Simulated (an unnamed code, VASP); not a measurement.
# Cross-check of Ta (linear Ta chain) between VASP and the unnamed code, part 2 of 2

Wanted: the spread between two codes on one cell, functional and k mesh. The structure shown is the end of the unnamed-code relaxation below.

VASP 6.6.1 and the unnamed code.

So far: unnamed code: relaxation, PBE; VASP: single point, PBE; Side by side; the unnamed code: relaxation, LDA; VASP: single point, LDA; Comparison.

## (8) the unnamed code: relaxation, r2SCAN

Level of this step: the unnamed code beside VASP: Kohn-Sham DFT, plane waves, r2SCAN (unnamed code).

This run makes the geometry at which the two programs are then compared. The cell compared in this pair holds 157.85 Å³, against 131.65 Å³ for the pair before.

The structure compared here is the end of the unnamed-code relaxation.

The input, input.yaml:

```yaml
crystal:
  lattice:
    - [7.5, 0.0, 0.0]
    - [0.0, 7.5, 0.0]
    - [0.0, 0.0, 3.162]
  atoms:
    - { symbol: Ta, position: [0.5, 0.5, 0.0], spin: 2.0 }
magnetization:
  spin_polarized: true
kpoints:
  mp_grid: { grid: [1, 1, 26] }
scf:
  occupations: { method: fermi_dirac, width: 0.05 }
hamiltonian:
  xc: r2scan
relax:
  cell: { fix: [a, b, alpha, beta, gamma] }
  max_steps: 60
```

Launch:

```console
$ dft run input.yaml --threads 4 --pin off --max-ram 8192MiB --backend cpu --events-out ev --progress --plain --runs-dir out
```

Numbers of over 12 decimals in the logs are rounded to 6 here.

The program printed:

```text
[...]
Crystal: 1 atoms, lattice volume = 177.862 Å³
Basis set: ecut = 500 eV, 4515 PW (Γ), exchange–correlation on 240×240×96 points (64 copies of the dense FFT grid, shifted against one another)
Bands: 12, of which v1, the nominal top of the filled ones, is band 7 counted from 1 (6 counted from 0)
Symmetry: 16 space group operations
[...]
-0.201120      -0.000000       0.000000
       -0.000000      -0.201120      -0.000000
        0.000000      -0.000000       0.022317
  P = ⅓ Tr σ = -0.1266 GPa (-1.266 kbar)
--- Relaxed structure (5 steps of the walk, 5 accepted, 1 SCFs on fresh bases) ---
[...]
cell:  # Å, volume = 157.8466 Å³
    - [7.5, 0.0, 0.0]
    - [0.0, 7.5, 0.0]
    - [0.0, 0.0, 2.806161]
  atoms:
    - { symbol: Ta, position: [0.5, 0.5, 0.0] }
[key lines of the parts left out:]
SCF converged after 10 iterations
Magnetization: 3.8440 μB (8.4220 up, 4.5780 down)
Free energy (F): -9938.257744 eV
Fermi energy:    -1.050145 eV
```

The job ended after 21 s (4 threads of Arm Neoverse V2, shared host).

## (9) VASP: single point, r2SCAN

The same cell, functional, mesh and smearing now go to VASP, with its own data sets.

The input, INCAR:

```
SYSTEM = Ta
PREC = Accurate
ENCUT = 550
EDIFF = 1E-06
NELM = 200
ISMEAR = -1
SIGMA = 0.05
LREAL = .FALSE.
ALGO = Normal
METAGGA = R2SCAN
LASPH = .TRUE.
NBANDS = 14
ISPIN = 2
MAGMOM = 2.1
LMAXMIX = 4
LORBIT = 11
LWAVE = .FALSE.
LCHARG = .FALSE.
ISIF = 2
GGA_COMPAT = .FALSE.
LMIXTAU = .TRUE.
KPAR = 2
```

The input, POSCAR:

```
Ta
1.0
    7.5000000000      0.0000000000      0.0000000000
    0.0000000000      7.5000000000      0.0000000000
    0.0000000000      0.0000000000      2.8061613648
Ta
1
Direct
    0.5000000000      0.5000000000      0.0000000000
```

The input, KPOINTS:

```
Automatic mesh
0
Gamma
1 1 26
0 0 0
```

PAW data sets: Ta_pv (PBE family, release 64).

Launch:

```console
$ mpirun -np 2 vasp_std
```

The program printed:

```text
[banner, memory and clock lines left out]
running    2 mpi-ranks, on    1 nodes
[...]
|                                                                             |
|               ----> ADVICE to this user running VASP <----                  |
|                                                                             |
|     You enforced a specific xc type in the INCAR file but a different       |
|     [... a line on the potential file left out ...]
|     I HOPE YOU KNOW WHAT YOU ARE DOING!                                     |
|                                                                             |

 LDA part: xc-table for (None), standard interpolation
 POSCAR, INCAR and KPOINTS ok, starting setup
[...]
entering main loop
       N       E                     dE             d eps       ncg     rms          rms(c)
DAV:   1    -0.139146778428E+02   -0.13915E+02   -0.55592E+03  1008   0.556E+02
DAV:   2    -0.433361490189E+02   -0.29421E+02   -0.26211E+02  1012   0.105E+02
DAV:   3    -0.458837327695E+02   -0.25476E+01   -0.23307E+01  1030   0.216E+01
DAV:   4    -0.459381793670E+02   -0.54447E-01   -0.54039E-01   896   0.328E+00
[...]
DAV:  28    -0.425557884460E+02   -0.12548E-05   -0.12594E-05   784   0.200E-02    0.297E-03
DAV:  29    -0.425557905215E+02   -0.20755E-05   -0.24094E-06   826   0.102E-02    0.178E-03
DAV:  30    -0.425557911263E+02   -0.60475E-06   -0.15884E-06   760   0.654E-03
   1 F= -.42555791E+02 E0= -.42545026E+02  d E =-.215296E-01  mag=     2.4538
```

Hardware: 2 MPI ranks of Intel Xeon Platinum 8488C (Sapphire Rapids), shared host.

Parts of OUTCAR (step 9):

```text
  Total       -0.2101899     -0.2101899     -4.9238831      0.0000000     -0.0000000     -0.0000000
  in kB       -2.1334740     -2.1334740    -49.9784918      0.0000000     -0.0000000     -0.0000000
  external PRESSURE =     -18.0818133 kB  Pullay stress =       0.0000000 kB

 POSITION                                       TOTAL-FORCE (eV/Angst)
 -----------------------------------------------------------------------------------
      3.75000      3.75000      0.00000         0.000000      0.000000      0.000000
 -----------------------------------------------------------------------------------
    total drift:                                0.000000      0.000000     -0.000000

  FREE ENERGIE OF THE ION-ELECTRON SYSTEM (eV)
  ---------------------------------------------------
  free  energy   TOTEN  =       -42.5557911263 eV

  energy  without entropy=      -42.5342615348  energy(sigma->0) =      -42.54502633

 magnetization (x)
# of ion       s       p       d       tot
------------------------------------------
    1        0.094   0.013   1.327   1.434

[... 3 further parts left out ...]
[key lines of the parts left out:]
E-fermi :  -2.7577
```

SCAN-type functionals tend to overstate the moments of itinerant magnets.

## (10) Differences

What differs besides the data sets and the points named for the pairs above, as far as they apply: VASP starts from the moments at which the unnamed code ended; VASP keeps PBE cores, the unnamed code makes them for the functional; the data sets hold 13 valence electrons in the unnamed code (on its default PAW (the set named soft_2) files) and 11 in VASP; the cutoff is 500 eV in the unnamed code and 550 eV in VASP; site moments are counted in spheres of each program's own size. Total energies have different zeros and are not compared.

The two programs side by side:

```
          quantity  unnamed  VASP  difference
    pressure (GPa)   -0.13  -1.81       +1.68
 total moment (μB)    3.84   2.45       +1.39
moment on Ta1 (μB)    2.10   1.43       +0.67
```

The two runs ended with unlike total or site moments, perhaps in different magnetic states; the other differences may follow from that, so they don't measure the programs' precision.

## (11) Other set-ups

Further runs change the set-up of one program: the unnamed code's method, potentials or start, or VASP's data sets, cutoff or form of LDA. The table gives the unnamed code less VASP for each quantity, since a change that brings one quantity closer may part another.

```
                             run  pressure (GPa)  total moment (μB)
                        as above             1.7                1.4
VASP with the data sets Ta_sv_GW             1.6                1.2
```

## (12) What came out

```json
{
  "difference in pressure (single point, PBE)": "-0.025 GPa",
  "difference in pressure (single point, LDA)": "-0.038 GPa",
  "difference in total moment (single point, r2SCAN)": "1.4 μB",
  "difference in pressure (single point, r2SCAN)": "1.7 GPa"
}
```

What this shows: The difference in pressure is 1.7 GPa (single point, r2SCAN), beyond the 1 GPa picked in this series as the mark of a large difference. The data sets hold unlike numbers of valence electrons (13 in the unnamed code and 11 in VASP), so part of the differences may come from the potentials. The runs of the single point, r2SCAN pair ended with unlike moments, so it says little about numerical agreement. By the marks of this series, far apart in the single point, r2SCAN pair: the difference in pressure, 1.7 GPa. For single point, r2SCAN, no further run moves any of the tabulated differences by more than a quarter of its size. How closely two codes agree says nothing of how well the functional describes the real material.

[Lines on the potential files, build, host, timing and source positions are cut from VASP's logs without a mark.]

[Logs are printed without paths, hosts, clocks, repeated set-up lines and the standing remarks that a program may print on its own settings, such as how far it seeks lower states.]

[Hosts, paths, dates, database ids (printed as entryN), source tags and the programs' standing remarks are cut or masked in the printed files.]

[VASP runs that did not converge can be left out without a line of their own.]
